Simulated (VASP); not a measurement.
Consider the following.

```yaml
crystal:
  lattice:
    - [0.00000, 2.08069, 2.08069]
    - [2.08069, 0.00000, 2.08069]
    - [2.08069, 2.08069, 0.00000]
  atoms:
    - { symbol: V, position: [0.00000, 0.00000, 0.00000] }
    - { symbol: N, position: [0.50000, 0.50000, 0.50000] }
```

Method: vdW-DF2, VASP's PBE PAW potentials (set 64) (plane waves; VASP 6.6.1). Settings: 520 eV cut-off, 15×15×15 Γ-centred mesh, first-order Methfessel-Paxton smearing of 0.10 eV, potentials V_sv N.

**Question.** Give the stress tensor in GPa (positive for a compressed cell).

**Answer.** 
```
8.88  0.00  0.00
0.00  8.88  0.00
0.00  0.00  8.88
```
The pressure is its mean diagonal, 8.88 GPa.

The compound is VN in the rock salt structure, which distorts at low temperature. This cell is one point of a volume scan, at 0.97 of the reference volume. The run is not spin-polarised, so no magnetic state was tried. VASP warned that the highest band is occupied, so more bands are needed.
